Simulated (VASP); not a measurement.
Harmonic phonons of Cu₃Au (L1_2) from finite displacements in a 2×2×2 supercell. Mesh and cut-off are the supercell's.

Input:

```yaml
crystal:
  lattice:
    - [3.73797, 0.00000, 0.00000]
    - [0.00000, 3.73797, 0.00000]
    - [0.00000, 0.00000, 3.73797]
  atoms:
    - { symbol: Cu, position: [0.00000, 0.50000, 0.50000] }
    - { symbol: Cu, position: [0.50000, 0.00000, 0.50000] }
    - { symbol: Cu, position: [0.50000, 0.50000, 0.00000] }
    - { symbol: Au, position: [0.00000, 0.00000, 0.00000] }
```

Computed with r2SCAN meta-GGA, VASP's PBE PAW potentials (set 64) (plane waves; VASP). Run with 400 eV cut-off, 3×3×3 Γ-centred mesh, first-order Methfessel-Paxton smearing of 0.10 eV, potentials Cu Au.

The supercell is small, so branches between its commensurate points are interpolated roughly.

Q: Give the frequencies (cm⁻¹; imaginary ones negative) at the high-symmetry points.

A: 
```
branch    Γ    X    M    R
------  ---  ---  ---  ---
1         0   75   51   54
2         0   75   74   54
3         0   89   74   66
4       112   89  102   66
5       112  101  108   66
6       112  129  133  131
7       160  163  147  131
8       160  174  164  131
9       160  174  164  172
10      212  182  188  227
11      212  186  188  227
12      212  186  204  227
```
The highest frequency is 227 cm⁻¹. No branch is imaginary beyond numerical noise (20 cm⁻¹), so no instability shows on this path; only the points that fit the supercell are exact.

The compound is Cu3Au in the L1_2 structure. It was relaxed first.
